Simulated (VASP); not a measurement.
These are PBE GGA, VASP's PBE PAW potentials (set 64) (plane waves; VASP 6.6.1) values and carry that method's errors.

The input files of a VASP run:

INCAR:
```
ALGO=Normal
EDIFF=1E-7
EDIFFG=-0.01
ENCUT=480
GGA=PE
IBRION=2
ISIF=2
ISMEAR=1
LASPH=.TRUE.
LCHARG=.FALSE.
LMAXMIX=4
LREAL=.FALSE.
LWAVE=.FALSE.
NELM=100
NSW=30
PREC=Accurate
SIGMA=0.1
SYSTEM=Zr
```

KPOINTS:
```
Automatic mesh
0
Gamma
12 12 8
0 0 0
```

### POSCAR
```
Zr
1.0
  1.6563908890  -2.8205197339   0.0000000000
  1.5725017978   2.7720863436   0.0000000000
  0.0000000000   0.0000000000   5.1733133976
Zr
2
Cartesian
  1.6004648002   0.9078861820   1.2933283494
  1.6284278866  -0.9563195723   3.8799850482
```

POTCAR, in this order: Zr_sv (PBE.64 set). Program: vasp_std.

### Question
What will the output report for the number of irreducible k-points (NKPTS), number of bands (NBANDS), largest plane-wave count, number of space-group operations, FFT grid (NGX, NGY, NGZ)?

### Answer

```yaml
number of irreducible k-points (NKPTS): 370
number of bands (NBANDS): 16
largest_plane_wave_count: 1130
number_of_space_group_operations: 4
FFT grid (NGX, NGY, NGZ): 24 × 24 × 40
```

The compound is Zr in the hcp structure. This cell was strained or had an atom moved on purpose. Symmetry was kept, so distortions that lower it aren't found.
